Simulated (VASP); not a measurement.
**A vacancy on the Be site in Be**

How easily does a vacancy on the Be site form in Be? The host is relaxed first, then a supercell is run with and without the defect.

Main program and level: VASP 6.6.1; PBEsol; plane waves and PAW (Be).

Report form: the programs' logs are mostly left out.

## 1. The host crystal

It takes space group P6_3/mmc (No. 194, hexagonal). Conventional cell: a = 2.290 Å, b = 2.290 Å, c = 3.588 Å, α = 90.00°, β = 90.00°, γ = 120.00°. Nearest to Be lie 12 Be at 2.23 to 2.29 Å.

## 2. Relaxing the host crystal

The later steps need the crystal at this functional's own lattice; a raised cutoff keeps the stress reliable while the cell changes.

Contents of INCAR:

```
SYSTEM = Be
PREC = Accurate
ENCUT = 350
EDIFF = 1E-06
NELM = 120
ISMEAR = 1
SIGMA = 0.15
LREAL = .FALSE.
ALGO = Normal
GGA = PS
NBANDS = 8
LORBIT = 11
LWAVE = .FALSE.
LCHARG = .FALSE.
KPAR = 8
IBRION = 2
NSW = 40
ISIF = 3
EDIFFG = -0.02
POTIM = 0.4
```

Contents of POSCAR:

```
Be
1.0
    2.2900000000      0.0000000000      0.0000000000
   -1.1450000000      1.9831981747      0.0000000000
    0.0000000000      0.0000000000      3.5884300000
Be
2
Direct
    0.0000000000      0.0000000000      0.0000000000
    0.3333333333      0.6666666667      0.5000000000
```

Contents of KPOINTS:

```
Automatic mesh
0
Gamma
16 16 9
0 0 0
```

Potentials, in the order of the species: Be (PBE family, release 64).

The run is started by

```
> mpirun -np 8 vasp_std
```

The job ended after 5.4 s (8 MPI ranks of AMD EPYC 7R43, shared host; peak memory 0.68 GiB; 36 s of CPU time).

The PAW data sets were made with PBE, which is usual practice but a small mismatch for other functionals. The run keeps the 24 symmetry operations of its start, so it cannot find a distortion of lower symmetry.

Step by step:

| step | energy less that of the first step (eV) | largest force (eV/Å) | pressure (GPa) | volume (Å³) |
| --- | --- | --- | --- | --- |
| 1 | 0.0000 | 0.0000 | -4.15 | 16.30 |
| 2 | -0.0069 | 0.0000 | -1.35 | 15.90 |
| 3 | -0.0077 | 0.0000 | -0.04 | 15.73 |

| conventional cell, symmetrised | before | after | change |
| --- | --- | --- | --- |
| a (Å) | 2.290 | 2.262 | -1.2 % |
| b (Å) | 2.290 | 2.262 | -1.2 % |
| c (Å) | 3.588 | 3.549 | -1.1 % |
| volume (Å³/atom) | 8.15 | 7.87 | -3.5 % |

Final coordinates:

```xyz
2
Lattice="2.2622 0.0000 0.0000 -1.1311 1.9591 0.0000 0.0000 0.0000 3.5494" Properties=species:S:1:pos:R:3 pbc="T T T"
Be    0.0000    0.0000    0.0000
Be    0.0000    1.3061    1.7747
```

This step gave:

```
electronic cycles       : 16
electrons               : 4
free energy (TOTEN)     : -7.998 eV
energy at zero smearing : -7.998 eV
Fermi energy            : 7.025 eV
metallic                : yes
```

The run ended after 3 ionic steps, 0.008 eV below its first step, once forces and stress met EDIFFG = -0.02.

## 3. The supercell without the defect

System of this step: Be. The cell holds 64 atoms: 64 Be. Its edges and angles: a = 9.049 Å, b = 9.049 Å, c = 7.099 Å, α = 90.0°, β = 90.0°, γ = 120.0°. It derives from Be.

The same cell, mesh and cutoff without the defect give the energy to subtract and, in a gapped host, the band edges to count from, so that most errors cancel.

Contents of INCAR:

```
SYSTEM = Be
PREC = Normal
ENCUT = 300
EDIFF = 1E-05
NELM = 120
ISMEAR = 1
SIGMA = 0.2
LREAL = Auto
ALGO = Fast
GGA = PS
LORBIT = 11
LWAVE = .FALSE.
LCHARG = .FALSE.
KPAR = 4
NCORE = 2
```

Contents of POSCAR:

```
Be
1.0
    9.0487130680      0.0000000000      0.0000000000
   -4.5243565340      7.8364153884      0.0000000000
    0.0000000000      0.0000000000      7.0988260914
Be
64
Direct
    0.0000000000      0.0000000000      0.0000000000
    0.0000000000      0.0000000000      0.5000000000
    0.0000000000      0.2500000000      0.0000000000
    0.0000000000      0.2500000000      0.5000000000
    0.0000000000      0.5000000000      0.0000000000
    0.0000000000      0.5000000000      0.5000000000
    0.0000000000      0.7500000000      0.0000000000
    0.0000000000      0.7500000000      0.5000000000
    0.2500000000      0.0000000000      0.0000000000
    0.2500000000      0.0000000000      0.5000000000
    0.2500000000      0.2500000000      0.0000000000
    0.2500000000      0.2500000000      0.5000000000
    0.2500000000      0.5000000000      0.0000000000
    0.2500000000      0.5000000000      0.5000000000
    0.2500000000      0.7500000000      0.0000000000
    0.2500000000      0.7500000000      0.5000000000
    0.5000000000      0.0000000000      0.0000000000
    0.5000000000      0.0000000000      0.5000000000
    0.5000000000      0.2500000000      0.0000000000
    0.5000000000      0.2500000000      0.5000000000
    0.5000000000      0.5000000000      0.0000000000
    0.5000000000      0.5000000000      0.5000000000
    0.5000000000      0.7500000000      0.0000000000
    0.5000000000      0.7500000000      0.5000000000
    0.7500000000      0.0000000000      0.0000000000
    0.7500000000      0.0000000000      0.5000000000
    0.7500000000      0.2500000000      0.0000000000
    0.7500000000      0.2500000000      0.5000000000
    0.7500000000      0.5000000000      0.0000000000
    0.7500000000      0.5000000000      0.5000000000
    0.7500000000      0.7500000000      0.0000000000
    0.7500000000      0.7500000000      0.5000000000
    0.0833333333      0.1666666667      0.2500000000
    0.0833333333      0.1666666667      0.7500000000
    0.0833333333      0.4166666667      0.2500000000
    0.0833333333      0.4166666667      0.7500000000
    0.0833333333      0.6666666667      0.2500000000
    0.0833333333      0.6666666667      0.7500000000
    0.0833333333      0.9166666667      0.2500000000
    0.0833333333      0.9166666667      0.7500000000
    0.3333333333      0.1666666667      0.2500000000
    0.3333333333      0.1666666667      0.7500000000
    0.3333333333      0.4166666667      0.2500000000
    0.3333333333      0.4166666667      0.7500000000
    0.3333333333      0.6666666667      0.2500000000
    0.3333333333      0.6666666667      0.7500000000
    0.3333333333      0.9166666667      0.2500000000
    0.3333333333      0.9166666667      0.7500000000
    0.5833333333      0.1666666667      0.2500000000
    0.5833333333      0.1666666667      0.7500000000
    0.5833333333      0.4166666667      0.2500000000
    0.5833333333      0.4166666667      0.7500000000
    0.5833333333      0.6666666667      0.2500000000
    0.5833333333      0.6666666667      0.7500000000
    0.5833333333      0.9166666667      0.2500000000
    0.5833333333      0.9166666667      0.7500000000
    0.8333333333      0.1666666667      0.2500000000
    0.8333333333      0.1666666667      0.7500000000
    0.8333333333      0.4166666667      0.2500000000
    0.8333333333      0.4166666667      0.7500000000
    0.8333333333      0.6666666667      0.2500000000
    0.8333333333      0.6666666667      0.7500000000
    0.8333333333      0.9166666667      0.2500000000
    0.8333333333      0.9166666667      0.7500000000
```

Contents of KPOINTS:

```
Automatic mesh
0
Gamma
5 5 5
0 0 0
```

The run is started by

```
> mpirun -np 8 vasp_std
```

Run time: 63 s. Hardware: 8 MPI ranks; peak memory 1.7 GiB; 8.3 min of CPU time.

Numbers from this step:

```yaml
electronic_cycles: 11
electrons: 128
free_energy_toten: -255.7653 eV
energy_at_zero_smearing: -255.7756 eV
fermi_energy: 6.950 eV
```

The host is treated as a metal, as its relaxation found a gap under 0.3 eV or none, and only the neutral defect is run.

## 4. The defect cell

System of this step: Be. The cell holds 63 atoms: 63 Be. Its edges and angles: a = 9.049 Å, b = 9.049 Å, c = 7.099 Å, α = 90.0°, β = 90.0°, γ = 120.0°. It derives from Be. Nearest the centre at fractional (0.000, 0.000, 0.000): Be39 at 2.20 Å, Be38 at 2.20 Å, Be33 at 2.20 Å, Be32 at 2.20 Å, Be63 at 2.20 Å, Be62 at 2.20 Å, Be6 at 2.26 Å, Be10 at 2.26 Å.

The host is treated as a metal, since its gap is under 0.3 eV or closed. The run keeps 12 symmetry operations, which cuts the number of k-points but bars distortions that break them. The atoms relax at the host's fixed cell.

Changes to INCAR since step 3:

```diff
@@ -12,4 +12,11 @@
 LWAVE = .FALSE.
-LCHARG = .FALSE.
+LCHARG = .TRUE.
 KPAR = 4
 NCORE = 2
+IBRION = 2
+NSW = 50
+ISIF = 2
+EDIFFG = -0.03
+POTIM = 0.4
+MAXMIX = 40
+ISYM = 2
```

Contents of POSCAR:

```
Be
1.0
    9.0487130680      0.0000000000      0.0000000000
   -4.5243565340      7.8364153884      0.0000000000
    0.0000000000      0.0000000000      7.0988260914
Be
63
Direct
    0.0000000000      0.0000000000      0.5000000000
    0.0000000000      0.2500000000      0.0000000000
    0.0000000000      0.2500000000      0.5000000000
    0.0000000000      0.5000000000      0.0000000000
    0.0000000000      0.5000000000      0.5000000000
    0.0000000000      0.7500000000      0.0000000000
    0.0000000000      0.7500000000      0.5000000000
    0.2500000000      0.0000000000      0.0000000000
    0.2500000000      0.0000000000      0.5000000000
    0.2500000000      0.2500000000      0.0000000000
    0.2500000000      0.2500000000      0.5000000000
    0.2500000000      0.5000000000      0.0000000000
    0.2500000000      0.5000000000      0.5000000000
    0.2500000000      0.7500000000      0.0000000000
    0.2500000000      0.7500000000      0.5000000000
    0.5000000000      0.0000000000      0.0000000000
    0.5000000000      0.0000000000      0.5000000000
    0.5000000000      0.2500000000      0.0000000000
    0.5000000000      0.2500000000      0.5000000000
    0.5000000000      0.5000000000      0.0000000000
    0.5000000000      0.5000000000      0.5000000000
    0.5000000000      0.7500000000      0.0000000000
    0.5000000000      0.7500000000      0.5000000000
    0.7500000000      0.0000000000      0.0000000000
    0.7500000000      0.0000000000      0.5000000000
    0.7500000000      0.2500000000      0.0000000000
    0.7500000000      0.2500000000      0.5000000000
    0.7500000000      0.5000000000      0.0000000000
    0.7500000000      0.5000000000      0.5000000000
    0.7500000000      0.7500000000      0.0000000000
    0.7500000000      0.7500000000      0.5000000000
    0.0833333300      0.1666666700      0.2500000000
    0.0833333300      0.1666666700      0.7500000000
    0.0833333300      0.4166666700      0.2500000000
    0.0833333300      0.4166666700      0.7500000000
    0.0833333300      0.6666666700      0.2500000000
    0.0833333300      0.6666666700      0.7500000000
    0.0833333300      0.9166666700      0.2500000000
    0.0833333300      0.9166666700      0.7500000000
    0.3333333300      0.1666666700      0.2500000000
    0.3333333300      0.1666666700      0.7500000000
    0.3333333300      0.4166666700      0.2500000000
    0.3333333300      0.4166666700      0.7500000000
    0.3333333300      0.6666666700      0.2500000000
    0.3333333300      0.6666666700      0.7500000000
    0.3333333300      0.9166666700      0.2500000000
    0.3333333300      0.9166666700      0.7500000000
    0.5833333300      0.1666666700      0.2500000000
    0.5833333300      0.1666666700      0.7500000000
    0.5833333300      0.4166666700      0.2500000000
    0.5833333300      0.4166666700      0.7500000000
    0.5833333300      0.6666666700      0.2500000000
    0.5833333300      0.6666666700      0.7500000000
    0.5833333300      0.9166666700      0.2500000000
    0.5833333300      0.9166666700      0.7500000000
    0.8333333300      0.1666666700      0.2500000000
    0.8333333300      0.1666666700      0.7500000000
    0.8333333300      0.4166666700      0.2500000000
    0.8333333300      0.4166666700      0.7500000000
    0.8333333300      0.6666666700      0.2500000000
    0.8333333300      0.6666666700      0.7500000000
    0.8333333300      0.9166666700      0.2500000000
    0.8333333300      0.9166666700      0.7500000000
```

KPOINTS is that of step 3.

The run is started by

```
> mpirun -np 8 vasp_std
```

The job ended after 2.6 min (8 MPI ranks; peak memory 1.7 GiB; 20 min of CPU time).

The run keeps the 12 symmetry operations of its start, so it cannot find a distortion of lower symmetry.

The steps of the relaxation:

| step | energy less that of the first step (eV) | largest force (eV/Å) |
| --- | --- | --- |
| 1 | 0.0000 | 0.2826 |
| 2 | -0.0298 | 0.1918 |
| 3 | -0.0521 | 0.0531 |
| 4 | -0.0550 | 0.0323 |
| 5 | -0.0560 | 0.0215 |

The atoms that moved most (Å):

| atom | dx | dy | dz | length |
| --- | --- | --- | --- | --- |
| Be41 | -0.031 | -0.018 | 0.004 | 0.036 |
| Be40 | -0.031 | -0.018 | -0.004 | 0.036 |
| Be61 | 0.000 | 0.036 | 0.004 | 0.036 |
| Be60 | 0.000 | 0.036 | -0.004 | 0.036 |
| Be56 | 0.031 | -0.018 | -0.004 | 0.036 |
| Be57 | 0.031 | -0.018 | 0.004 | 0.036 |
| Be62 | 0.012 | 0.007 | -0.019 | 0.023 |
| Be63 | 0.012 | 0.007 | 0.019 | 0.023 |

Numbers from this step:

```
electronic cycles       : 30
electrons               : 126
free energy (TOTEN)     : -250.6437 eV
energy at zero smearing : -250.6430 eV
Fermi energy            : 6.674 eV
```

Valence density in the ab plane at fractional z = 0.000, through the centre, with atoms of Be within 0.45 Å of it. It is the smooth field of the valence electrons, not physical close to the nuclei.

Values in e/Å³, 13 rows by 16 columns, each cell a mean:
```
0.08 0.15 0.23 0.21 0.23 0.29 0.28 0.22 0.24 0.29 0.28 0.22 0.22 0.21 0.11 0.07
0.17 0.24 0.25 0.24 0.27 0.28 0.25 0.24 0.27 0.28 0.25 0.24 0.26 0.21 0.14 0.12
0.16 0.24 0.24 0.22 0.18 0.23 0.24 0.22 0.18 0.23 0.24 0.23 0.17 0.21 0.21 0.20
0.19 0.28 0.28 0.20 0.19 0.27 0.27 0.20 0.19 0.27 0.27 0.20 0.19 0.28 0.28 0.20
0.28 0.29 0.26 0.24 0.26 0.28 0.25 0.24 0.27 0.29 0.26 0.24 0.27 0.29 0.26 0.24
0.22 0.25 0.23 0.23 0.22 0.24 0.23 0.23 0.22 0.25 0.24 0.23 0.22 0.25 0.24 0.24
0.16 0.27 0.27 0.19 0.16 0.26 0.27 0.20 0.16 0.26 0.27 0.20 0.15 0.26 0.27 0.20
0.27 0.29 0.27 0.24 0.27 0.29 0.28 0.25 0.27 0.29 0.27 0.24 0.27 0.29 0.27 0.24
0.24 0.26 0.24 0.24 0.24 0.26 0.24 0.24 0.25 0.26 0.24 0.24 0.25 0.26 0.24 0.24
0.13 0.25 0.26 0.20 0.14 0.24 0.26 0.20 0.14 0.25 0.26 0.20 0.14 0.25 0.26 0.20
0.20 0.21 0.21 0.21 0.26 0.29 0.28 0.24 0.26 0.29 0.28 0.23 0.26 0.29 0.28 0.21
0.11 0.11 0.14 0.21 0.26 0.27 0.24 0.24 0.26 0.27 0.24 0.24 0.26 0.27 0.21 0.14
0.05 0.08 0.15 0.18 0.14 0.23 0.25 0.22 0.15 0.24 0.25 0.21 0.14 0.20 0.14 0.07
```
Columns run along a (9.0 Å), rows up along b (9.0 Å). Atoms in or near the plane, at fractional coordinates: Be at (0.00, 0.25), Be at (0.00, 0.50), Be at (0.00, 0.75), Be at (0.25, 0.00), Be at (0.25, 0.25), Be at (0.25, 0.50), Be at (0.25, 0.75), Be at (0.50, 0.00), Be at (0.50, 0.25), Be at (0.50, 0.50), Be at (0.50, 0.75), Be at (0.75, 0.00), Be at (0.75, 0.25), Be at (0.75, 0.50) and more.

The run ended after 5 ionic steps, 0.056 eV below its first step, once the forces on the free atoms met EDIFFG = -0.03.

The 12 first neighbours (Be) lie 2.23 Å from the site on average (2.20 to 2.26) in the perfect crystal and 2.22 Å on average after the relaxation (-0.5 %).

## 5. Formation energies

This step: point defect, PBEsol; plane waves and PAW (VASP 6.6.1).

No new run; the numbers come from the runs before.

Numbers from this step:

| Item | Value |
| --- | --- |
| formation energy of the neutral defect | 1.136 eV |

Formation energy:

| formation energy (eV) | largest move (Å) |
| --- | --- |
| 1.136 | 0.03637 |

E_f is E(defect cell) less E(perfect cell), corrected for the atoms exchanged with their references.

References, in eV an atom: Be -3.996 (the host). They were run at the supercell's cutoff and functional, without U, and count each element from its own phase.

## 6. Results

* formation energy at charge 0: 1.136 eV

A vacancy on the Be site costs 1.14 eV, with every exchanged atom at the energy of its element. The 12 first neighbours (Be) lie 2.23 Å from the site on average (2.20 to 2.26) in the perfect crystal and 2.22 Å on average after the relaxation (-0.5 %). With metallic smearing the value can move by tenths of an eV with the k mesh. The supercell of 64 atoms is small, so interactions between images remain.

[Lines on the potential files, build, host, timing and source positions are cut from VASP's logs without a mark.]

[Logs are printed without paths, hosts, clocks, repeated set-up lines and the standing remarks that a program may print on its own settings, such as how far it seeks lower states.]

[Hosts, paths, dates, database ids (printed as entryN), source tags and the programs' standing remarks are cut or masked in the printed files.]

[Runs that stopped without an error message from VASP are left out.]

[In band tables of VASP the shares of atoms and orbitals are scaled to a sum of 1 inside the atoms' spheres.]
